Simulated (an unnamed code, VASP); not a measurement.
# TiO2 in two plane-wave programs

One calculation is typed for both programs; each brings its own data sets. How far apart do they land? The cell is generated by rule, not measured, and may not be a known phase. Of the first pair: The cell is taken from a series of runs on this material, whose earlier steps may have relaxed, scaled, displaced or heated it; both programs get it as it stands.

Program: the unnamed code. Level of theory: plane waves, with VASP 6.6.1 beside it; LDA. Results are calculated unless marked as measured.

## Step 1: Set-up

It takes space group P-3m1 (No. 164, trigonal). Conventional cell: a = 2.937 Å, b = 2.937 Å, c = 4.504 Å, α = 90.00°, β = 90.00°, γ = 120.00°. Nearest to Ti lie 6 O at 1.94 Å. O has 3 Ti at 1.94 Å nearest. Farther neighbours and most contacts between anions are not listed.

As a file:

```cif
data_structure
_symmetry_space_group_name_H-M 'P-3m1'
_symmetry_Int_Tables_number 164
_cell_length_a 2.9372
_cell_length_b 2.9372
_cell_length_c 4.5042
_cell_angle_alpha 90.000
_cell_angle_beta 90.000
_cell_angle_gamma 120.000
_cell_volume 33.65
loop_
_atom_site_label
_atom_site_type_symbol
_atom_site_symmetry_multiplicity
_atom_site_Wyckoff_symbol
_atom_site_fract_x
_atom_site_fract_y
_atom_site_fract_z
_atom_site_occupancy
Ti1 Ti 1 a 0.00000 0.00000 0.00000 1
O1 O 2 d 0.33333 0.66667 0.21085 1
```

## Step 2: unnamed code: relaxation of cell and atoms, LDA, pair 1

Unnamed-code runs on norm-conserving files, of PseudoDojo where its log says so.

The relaxed volume is the usual yardstick between codes: in a stiff, nearly cubic crystal its relative difference is about their pressure difference at one cell divided by the bulk modulus.

Input file input.yaml:

```yaml
crystal:
  lattice:
    - [2.9371632403, -2.9165e-06, 0.0]
    - [-1.4685790944, 2.5436594394, 0.0]
    - [0.0, 0.0, 4.5041498255]
  atoms:
    - { symbol: Ti, position: [0.0, 0.0, 0.0] }
    - { symbol: O, position: [0.3333333333, 0.6666666667, 0.2108529779] }
    - { symbol: O, position: [0.6666666667, 0.3333333333, 0.7891470221] }
kpoints:
  mp_grid: { grid: [9, 9, 4] }
hamiltonian:
  xc: lda
  pseudopotentials: { kind: nc, accuracy: standard }
scf:
  occupations: { method: gaussian, width: 0.02 }
output:
  forces: true
  stress: true
  eigenvalues: true
basis:
  ecutwfc: 1034.033
relax:
  adjacent_minimum: "off"
  f_tol: 0.003
  max_steps: 80
  cell: { stress_tol: 0.03 }
```

Command:

```sh
> dft run input.yaml --threads 4 --pin off --max-ram 16384MiB --backend cpu --events-out ev --progress --plain --runs-dir out
```

Numbers of over 12 decimals in the logs are rounded to 6 here.

What it wrote:

```text
Warning: basis.ecutwfc = 1034.033 eV is below the records' recommended 1142.878222 eV, and the density's cutoff is lower with it unless basis.ecutrho_ratio is high enough to keep the records' density cutoff: compare with a run at a higher cutoff
Engine: dft, x86_64-unknown-linux-gnu
Pseudopotentials: kind: nc
Pseudopotential: Ti, nc, valence charge 12, recommended cutoff 1142.878222 eV (normal), Ti.nc.paw (PseudoDojo's, or run here from an input of PseudoDojo's; its table is named by hamiltonian.pseudopotentials.accuracy)
Pseudopotential: O, nc, valence charge 6, recommended cutoff 1142.878222 eV (normal), O.nc.paw (PseudoDojo's, or run here from an input of PseudoDojo's; its table is named by hamiltonian.pseudopotentials.accuracy)
Functional definition: SPW92
  exchange = slater_x
  correlation = pw_c
Crystal: 3 atoms, lattice volume = 33.651 Å³
Basis set: ecut = 1034.033 eV, 2549 PW (Γ)
Bands: 16, of which v1, the nominal top of the filled ones, is band 12 counted from 1 (11 counted from 0)
Symmetry: 12 space group operations
Space group: P-3m1 (ITA 164), of the structure as read, at distance tolerance 3.2e-5 Å
k-points: 43 of 324
Non-local potential: Ti, projectors of the file, l = 0: 2, l = 1: 2, l = 2: 2
Non-local potential: O, projectors of the file, l = 0: 2, l = 1: 2, l = 2: 1
Initial density: superposition of atomic densities (chi_scale 0.1, normalization cell, long waves kept (reshape's long-wave potential 0.04 eV rms))
Initial wavefunctions: pseudopotential atomic-orbital guess
Functional: x = slater, c = lda
SCF iter   1: F=—  HF=-2518.651176 eV  |F-HF|=—  |Δ(HF+E_count)|=         —  Δρ=6.39e-2  dr2=1.92e0  ethr=3.10e-3  ⟨swp⟩=6.5  Hψ=3618  notcnv=0
preconditioner: auto → none  [insulator: Δε(μ)=2.293 eV  Ē_g=10.060 eV  σ=0.020 eV  W_gap=1.00  n_scr=8 (ndim 8)  ℏωp=25.6 eV  f_vac=0.000  D(μ)=0.00/eV (n_scr^D=0)  ε∞_Penn≈7.5]
SCF iter   2: F=—  HF=-2517.952538 eV  |F-HF|=—  |Δ(HF+E_count)|=   6.99e-1  Δρ=3.07e-2  dr2=2.87e-1  ethr=3.10e-3  ⟨swp⟩=2.7  Hψ=1527  notcnv=0
SCF iter   3: F=—  HF=-2517.972102 eV  |F-HF|=—  |Δ(HF+E_count)|=   1.96e-2  Δρ=3.91e-2  dr2=4.39e-1  ethr=1.19e-3  ⟨swp⟩=3.2  Hψ=1553  notcnv=0
SCF iter   4: F=—  HF=-2517.899097 eV  |F-HF|=—  |Δ(HF+E_count)|=   7.30e-2  Δρ=9.94e-3  dr2=1.75e-2  ethr=1.19e-3  ⟨swp⟩=2.3  Hψ=1288  notcnv=0
SCF iter   5: F=—  HF=-2517.895950 eV  |F-HF|=—  |Δ(HF+E_count)|=   3.15e-3  Δρ=1.10e-3  dr2=1.53e-4  ethr=7.31e-5  ⟨swp⟩=2.1  Hψ=1304  notcnv=0
SCF iter   6: F=—  HF=-2517.895979 eV  |F-HF|=—  |Δ(HF+E_count)|=   2.95e-5  Δρ=2.77e-4  dr2=1.54e-5  ethr=6.39e-7  ⟨swp⟩=2.9  Hψ=1225  notcnv=0
SCF iter   7: F=—  HF=-2517.895981 eV  |F-HF|=—  |Δ(HF+E_count)|=   1.09e-6  Δρ=6.12e-5  dr2=8.98e-7  ethr=6.43e-8  ⟨swp⟩=2.9  Hψ=1130  notcnv=0
SCF iter   8: F=-2517.895980 eV  HF=-2517.895980 eV  |F-HF|=1.04e-8  |Δ(HF+E_count)|=   1.21e-7  Δρ=9.07e-6  dr2=1.54e-8  ethr=4.17e-10  ⟨swp⟩=7.4  Hψ=3637  notcnv=0
SCF 1 converged in 8 iterations: F = -2517.895980 eV  dr2 = 1.54e-8
relax step   1: F+E_penalty+E_count = -2517.89598041 eV  Δ(F+E_penalty+E_count) = +0.000e0 eV  max|allowed force component| = 1.732e-2 eV/Å  Δτ_max = 0.0000 Å  P = -0.292 GPa  Ω = 33.651 Å³  (8 SCF iters, dr2 threshold 1.00e-7 eV, accepted)
[...]
relax step   2: F+E_penalty+E_count = -2517.89619817 eV  Δ(F+E_penalty+E_count) = -2.178e-4 eV  max|allowed force component| = 8.620e-3 eV/Å  Δτ_max = 0.0009 Å  P = -0.084 GPa  Ω = 33.595 Å³  energy of the carried Pulay correction = +1.807e-4 eV  (4 SCF iters, dr2 threshold 2.81e-7 eV, accepted)
[...]
relax step   3: F+E_penalty+E_count = -2517.89623069 eV  Δ(F+E_penalty+E_count) = -3.253e-5 eV  max|allowed force component| = 1.966e-4 eV/Å  Δτ_max = 0.0002 Å  P = -0.000 GPa  Ω = 33.587 Å³  energy of the carried Pulay correction = +2.090e-4 eV  (4 SCF iters, dr2 threshold 1.83e-8 eV, accepted)
[...]
relax step   4: F+E_penalty+E_count = -2517.89600194 eV  Δ(F+E_penalty+E_count) = +2.287e-4 eV  max|allowed force component| = 2.090e-4 eV/Å  Δτ_max = 0.0000 Å  P = -0.014 GPa  Ω = 33.587 Å³  stress off target by 1.54e-2 GPa  SCF on the basis re-selected at this cell (its energy is not comparable with the rows above)  (6 SCF iters)
basis re-selected at this cell: Δ(F+E_penalty+E_count) = +2.287e-4 eV, ΔP = -0.013 GPa vs the last step (what re-selecting the basis moved, of the pressure what is left beyond the Pulay correction that the steps carried, after the strain that the cell walked since its last selection, with what the two solves' SCF thresholds leave and, on support functions, any second-order correction that the steps lacked; it is no m [...]
SCF converged after 6 iterations
Free energy (F): -2517.896002 eV
Harris-Foulkes:  -2517.896002 eV  (|F-HF|=7.28e-12)
Internal energy: -2517.896002 eV  (E = F + TS)
E sigma→0 (E₀):  -2517.896002 eV
Fermi energy:    8.312423 eV
--- Per-component energies (eV) ---
  E_band       = -232.273361
  E_kinetic    = 1226.553780
  E_local      = -2344.223722  (includes V_loc(G=0)·N_el)
  E_nonlocal   = -126.950838
  E_hartree    = 764.541352
  E_xc         = -459.125411
  E_vxc        = -516.735305  (∫ρ·V_xc dr)
  E_ewald      = -1578.691164
  E_smearing   = -0.000000  (= −TS)
  E_closure    = 0.000000  (closes the sum)
  Σ components = -2517.896002   (vs F -2517.896002, Δ=0.00e0)
--- Forces (eV/Å), atoms counted from 1 ---
  atom   1  Ti    -0.00000000    -0.00000000     0.00000000
  atom   2  O      0.00000000     0.00000000     0.00020897
  atom   3  O     -0.00000000    -0.00000000    -0.00020897
  max |Σ_I F_I| component: 3.70e-17 eV/Å
--- Stress (GPa, compression-positive) ---
       -0.015370      -0.000000       0.000000
       -0.000000      -0.015370      -0.000000
        0.000000      -0.000000      -0.009916
  P = ⅓ Tr σ = -0.0136 GPa (-0.136 kbar)
--- Band table (eV; the first three rows and the last of 43) ---
  k-point 0: bands = [... 8 lower, 2.9302, 6.6581, 6.6581, 6.8390, 9.6393, 9.6393, 11.4735, 14.1391]
  k-point 1: bands = [... 8 lower, 2.9443, 6.1534, 6.6225, 6.6225, 9.6270, 9.6270, 11.5156, 14.1863]
  k-point 2: bands = [... 8 lower, 3.4655, 5.2808, 6.5871, 6.5871, 9.6147, 9.6147, 11.5433, 14.2338]
  k-point 42: bands = [... 8 lower, 4.0541, 5.4282, 5.4282, 5.4792, 9.9493, 11.0120, 11.0120, 13.7317]
--- Relaxed structure (3 steps of the walk, 3 accepted, 1 SCFs on fresh bases) ---
  F+E_penalty+E_count = -2517.89600194 eV   max|allowed force component| = 2.090e-4 eV/Å   (the final SCF, on the basis selected at the relaxed cell)
  cell:  # Å, volume = 33.5866 Å³
    - [2.935904, -2.915241571322328e-6, 1.6193795486946097e-19]
    - [-1.467949, 2.542568, 0]
    - [2.483324049407687e-19, 0, 4.499371]
  atoms:
    - { symbol: Ti, position: [0, 0, 0] }
    - { symbol: O, position: [0.333333, 0.666667, 0.211008] }
    - { symbol: O, position: [0.666667, 0.333333, 0.788992] }
```

Run time: 3 s. Hardware: 4 threads of Intel Xeon Platinum 8488C (Sapphire Rapids), shared host; peak memory 0.45 GiB.

## Step 3: VASP: relaxation of cell and atoms, LDA, pair 1

The same cell, functional (in two slightly different forms), mesh and smearing now go to VASP, with its own data sets.

Lines of VASP's logs that name or quote its potential files are left out.

Input file INCAR:

```
SYSTEM = TiO2
PREC = Accurate
ENCUT = 600
EDIFF = 1E-07
NELM = 120
ISMEAR = 0
SIGMA = 0.02
LREAL = .FALSE.
ALGO = Normal
GGA = CA
NBANDS = 18
LASPH = .TRUE.
LORBIT = 11
LWAVE = .FALSE.
LCHARG = .FALSE.
ISIF = 3
IBRION = 2
NSW = 80
EDIFFG = -0.005
GGA_COMPAT = .FALSE.
NELMIN = 4
EFERMI = MIDGAP
```

Input file POSCAR:

```
TiO2
1.0
    2.9371630000     -0.0000030000      0.0000000000
   -1.4685790000      2.5436590000      0.0000000000
    0.0000000000      0.0000000000      4.5041500000
Ti O
1 2
Direct
    0.0000000000      0.0000000000      0.0000000000
    0.3333335123      0.6666667977      0.2108528801
    0.6666666842      0.3333335954      0.7891468979
```

Input file KPOINTS:

```
Automatic mesh
0
Gamma
9 9 4
0 0 0
```

Potentials, in the order of the species: Ti_sv and O (LDA family, release 64).

Command:

```sh
> mpirun -np 1 vasp_std
```

What it wrote:

```text
[banner, memory and clock lines left out]
running    1 mpi-ranks, on    1 nodes
 distrk:  each k-point on    1 cores,    1 groups
 distr:  one band on    1 cores,    1 groups

 POSCAR found type information on POSCAR TiO
 POSCAR found :  2 types and       3 ions
 LDA part: xc-table for (Slater(with rela. corr.)+CA(PZ))
 , standard interpolation
 POSCAR, INCAR and KPOINTS ok, starting setup
 FFT: planning ... GRIDC
 FFT: planning ... GRID_SOFT
 FFT: planning ... GRID
 WAVECAR not read
 entering main loop
       N       E                     dE             d eps       ncg     rms          rms(c)
DAV:   1     0.271305573143E+03    0.27131E+03   -0.14238E+04  1548   0.168E+03
DAV:   2    -0.116632123607E+02   -0.28297E+03   -0.27229E+03  1754   0.443E+02
DAV:   3    -0.356118379284E+02   -0.23949E+02   -0.23761E+02  1742   0.133E+02
DAV:   4    -0.367701030648E+02   -0.11583E+01   -0.11569E+01  2240   0.254E+01
DAV:   5    -0.367905516926E+02   -0.20449E-01   -0.20447E-01  1864   0.333E+00    0.227E+01
DAV:   6    -0.296791137995E+02    0.71114E+01   -0.43051E+01  1864   0.812E+01    0.933E+00
DAV:   7    -0.290798824754E+02    0.59923E+00   -0.98706E+00  1720   0.311E+01    0.728E+00
DAV:   8    -0.289055910913E+02    0.17429E+00   -0.12169E+00  1634   0.136E+01    0.182E+00
DAV:   9    -0.289183164269E+02   -0.12725E-01   -0.13993E-01  1932   0.312E+00    0.150E+00
DAV:  10    -0.288970543210E+02    0.21262E-01   -0.73299E-02  1574   0.351E+00    0.422E-01
DAV:  11    -0.288962240358E+02    0.83029E-03   -0.73147E-03  1792   0.986E-01    0.803E-02
DAV:  12    -0.288961280220E+02    0.96014E-04   -0.67213E-04  1670   0.349E-01    0.330E-02
DAV:  13    -0.288961334269E+02   -0.54050E-05   -0.36367E-05  2002   0.557E-02    0.205E-02
DAV:  14    -0.288961265430E+02    0.68840E-05   -0.47620E-05  1702   0.833E-02    0.908E-03
DAV:  15    -0.288961263932E+02    0.14978E-06   -0.30258E-06  1678   0.210E-02    0.194E-03
DAV:  16    -0.288961263623E+02    0.30916E-07   -0.23164E-07  1258   0.529E-03
   1 F= -.28896126E+02 E0= -.28896126E+02  d E =-.288961E+02
[... from here on, the cycles between the ionic steps are left out ...]
   2 F= -.28894712E+02 E0= -.28894712E+02  d E =0.141419E-02
   3 F= -.28896717E+02 E0= -.28896717E+02  d E =-.591070E-03
   4 F= -.28896799E+02 E0= -.28896799E+02  d E =-.815902E-04
   5 F= -.28896943E+02 E0= -.28896943E+02  d E =-.225204E-03
   6 F= -.28896961E+02 E0= -.28896961E+02  d E =-.243236E-03
   7 F= -.28897013E+02 E0= -.28897013E+02  d E =-.527846E-04
   8 F= -.28897147E+02 E0= -.28897147E+02  d E =-.186372E-03
   9 F= -.28897298E+02 E0= -.28897298E+02  d E =-.337472E-03
  10 F= -.28897313E+02 E0= -.28897313E+02  d E =-.352409E-03
  11 F= -.28897311E+02 E0= -.28897311E+02  d E =0.190014E-05
 trial-energy change:    0.000002  1 .order    0.000003   -0.000029    0.000035
 step:   0.3721(harm=  0.3570)  dis= 0.00028  next Energy=   -28.897320 (dE=-0.711E-05)
 bond charge predicted
       N       E                     dE             d eps       ncg     rms          rms(c)
DAV:   1    -0.288973380732E+02   -0.26937E-04   -0.20766E-03  1552   0.487E-01    0.451E-02
DAV:   2    -0.288973247453E+02    0.13328E-04   -0.79859E-05  1650   0.959E-02    0.229E-02
DAV:   3    -0.288973202627E+02    0.44826E-05   -0.31714E-05  1952   0.596E-02    0.868E-03
DAV:   4    -0.288973201254E+02    0.13725E-06   -0.35750E-06  1714   0.221E-02    0.440E-03
DAV:   5    -0.288973202185E+02   -0.93095E-07   -0.24098E-07  1498   0.455E-03
  12 F= -.28897320E+02 E0= -.28897320E+02  d E =-.714130E-05
 curvature:  -0.26 expect dE=-0.206E-06 dE for cont linesearch -0.159E-06
 trial: gam= 0.00000 g(F)=  0.352E-07 g(S)=  0.760E-06 ort =-0.580E-05 (trialstep = 0.699E+00)
 search vector abs. value=  0.795E-06
 reached required accuracy - stopping structural energy minimisation
```

OUTCAR, selected parts (step 3):

```text
ion  position               nearest neighbor table
   1  0.000  0.000  0.000-   2 1.94   3 1.94   2 1.94   2 1.94   3 1.94   3 1.94
   2  0.333  0.667  0.211-   1 1.94   1 1.94   1 1.94
   3  0.667  0.333  0.789-   1 1.94   1 1.94   1 1.94

  LATTYP: Found a hexagonal cell.
 ALAT       =     2.9371630000
 C/A-ratio  =     1.5335035883

 Subroutine GETGRP returns: Found 12 space group operations
 (whereof 12 operations were pure point group operations)

The static configuration has the point symmetry D_3d.

 Found     43 irreducible k-points:

   k-points           NKPTS =     43   k-points in BZ     NKDIM =     43   number of bands    NBANDS=     18

   dimension x,y,z NGX =    24 NGY =   24 NGZ =   36
   dimension x,y,z NGXF=    48 NGYF=   48 NGZF=   72

   ENCUT  =  600.0 eV  44.10 Ry    6.64 a.u.   5.87  5.87  9.00*2*pi/ulx,y,z

   NELECT =      24.0000    total number of electrons

 k-points in reciprocal lattice and weights: Automatic mesh
   0.00000000  0.00000000  0.00000000       0.003
   0.11111111  0.00000000  0.00000000       0.019
   0.22222222  0.00000000  0.00000000       0.019
   0.33333333  0.00000000  0.00000000       0.019
   0.44444444  0.00000000  0.00000000       0.019
   0.11111111  0.11111111  0.00000000       0.019
   0.22222222  0.11111111  0.00000000       0.037
   0.33333333  0.11111111  0.00000000       0.037
   0.44444444  0.11111111  0.00000000       0.019
[...]
0.33333333  0.22222222  0.50000000       0.037
   0.33333333  0.33333333  0.50000000       0.006

 average (electrostatic) potential at core
       1 -77.1382       2 -71.4919       3 -71.4919

 E-fermi :   4.4621

 k-point     1 :       0.0000    0.0000    0.0000
  band No.  band energies     occupation
    ...
      8      -0.8725      2.00000
      9      -0.8725      2.00000
     10       2.8416      2.00000
     11       2.8416      2.00000
     12       3.0771      2.00000
     13       5.7447      0.00000
     14       5.7447      0.00000
     15       7.5591      0.00000
     16      10.1913      0.00000
     17      10.1913      0.00000
    ...

 k-point     2 :       0.1111    0.0000    0.0000
  band No.  band energies     occupation
    ...
      8      -0.8540      2.00000
      9      -0.7336      2.00000
     10       2.1703      2.00000
     11       2.5550      2.00000
     12       3.1535      2.00000
     13       5.9368      0.00000
     14       6.0477      0.00000
     15       7.4928      0.00000
     16       9.9017      0.00000
     17      10.1240      0.00000
    ...

 k-point     3 :       0.2222    0.0000    0.0000
  band No.  band energies     occupation
    ...
      8      -0.5547      2.00000
      9      -0.3898      2.00000
     10       0.8803      2.00000
     11       2.0432      2.00000
     12       3.1406      2.00000
     13       6.1629      0.00000
     14       6.5620      0.00000
     15       7.3105      0.00000
     16       9.5040      0.00000
     17      10.0285      0.00000
    ...

  Total       -0.0045773     -0.0045773      0.0023140      0.0000000      0.0000000     -0.0000000
  in kB       -0.2200603     -0.2200603      0.1112475      0.0000000      0.0000000     -0.0000000
  external PRESSURE =      -0.1096244 kB  Pullay stress =       0.0000000 kB

  energy-cutoff  :      600.00
  volume of cell :       33.33
      direct lattice vectors                 reciprocal lattice vectors
     2.940138638 -0.000003003  0.000000000     0.340120216  0.196368070 -0.000000000
    -1.470066817  2.546235979  0.000000000     0.000000401  0.392736808 -0.000000000
    -0.000000000  0.000000000  4.451583584    -0.000000000 -0.000000000  0.224639161

 POSITION                                       TOTAL-FORCE (eV/Angst)
 -----------------------------------------------------------------------------------
     -1.47007      2.54624      0.00000        -0.000000     -0.000000     -0.000000
      0.00000      1.69749      0.95332        -0.000000      0.000000     -0.000604
      1.47007      0.84874      3.49827         0.000000      0.000000      0.000604
 -----------------------------------------------------------------------------------
    total drift:                                0.000000     -0.001092      0.001219

  FREE ENERGIE OF THE ION-ELECTRON SYSTEM (eV)
  ---------------------------------------------------
  free  energy   TOTEN  =       -28.8973202185 eV

  energy  without entropy=      -28.8973202185  energy(sigma->0) =      -28.89732022

 reached required accuracy - stopping structural energy minimisation

 total charge
# of ion       s       p       d       tot
------------------------------------------
    1        2.228   6.329   1.839  10.396
    2        1.565   3.462   0.000   5.027
    3        1.565   3.462   0.000   5.027
--------------------------------------------------
tot          5.358  13.253   1.839  20.450

[... 3 further parts left out ...]
```

## Step 4: Differences

Known differences besides the potentials themselves: the two LDA forms differ slightly; the cutoff is 1034.03 eV in the unnamed code and 600 eV in VASP; VASP's log shows a relativistic correction to its local exchange, the unnamed code's none; the unnamed code adds a Pulay correction to the stress that steers its cell, VASP none; the unnamed code's log warns that its cutoff lies below the recommended one. Total energies have different zeros and are not compared.

Compared:

| quantity | unnamed code | VASP | difference |
| --- | --- | --- | --- |
| volume (Å³) | 33.59 | 33.33 | +0.78 % |
| edge a after relaxation, in the typed setting (Å) | 2.936 | 2.940 | -0.14 % |
| edge c after relaxation, in the typed setting (Å) | 4.499 | 4.452 | +1.07 % |

(Continued in part 2 of 2.)

[Lines on the potential files, build, host, timing and source positions are cut from VASP's logs without a mark.]

[Logs are printed without paths, hosts, clocks, repeated set-up lines and the standing remarks that a program may print on its own settings, such as how far it seeks lower states.]

[Hosts, paths, dates, database ids (printed as entryN), source tags and the programs' standing remarks are cut or masked in the printed files.]

[VASP runs that did not converge can be left out without a line of their own.]
